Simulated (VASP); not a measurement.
A convergence study with VASP on TiC (rock salt): one setting is varied, all else stays as given below, so the limit is that of these other settings. Each run relaxes cell and ions from the cell shown.

```xyz
2
Lattice="0.0000 2.1650 2.1650 2.1650 0.0000 2.1650 2.1650 2.1650 0.0000" Properties=species:S:1:pos:R:3 pbc="T T T"
Ti     0.0000     0.0000     0.0000
C      2.1650     2.1650     2.1650
```

All values below come from LDA (Ceperley-Alder, Perdew-Zunger), VASP's LDA PAW potentials (set 64) (plane waves; VASP). The tightest run used: 700 eV cut-off, 19×19×19 Γ-centred mesh, first-order Methfessel-Paxton smearing of 0.10 eV, potentials Ti_sv C.

```json
[
 {"setting": "2×2×2 mesh", "relaxed volume (Å³/atom)": "10.222", "E (eV/atom)": "-9.5352", "irreducible k-points": "3"},
 {"setting": "3×3×3 mesh", "relaxed volume (Å³/atom)": "9.735", "E (eV/atom)": "-10.1585", "irreducible k-points": "4"},
 {"setting": "4×4×4 mesh", "relaxed volume (Å³/atom)": "9.652", "E (eV/atom)": "-10.2520", "irreducible k-points": "8"}
]
```

### Question
These are the cheaper rows. Estimate the results at 19×19×19 mesh, and how far the last row shown lies from them.

### Answer

```csv
quantity,tightest run,last row shown is off by
relaxed volume (Å³/atom),9.688,-0.035
E (eV/atom),-10.2722,0.0201
```

The compound is TiC in the rock salt structure.
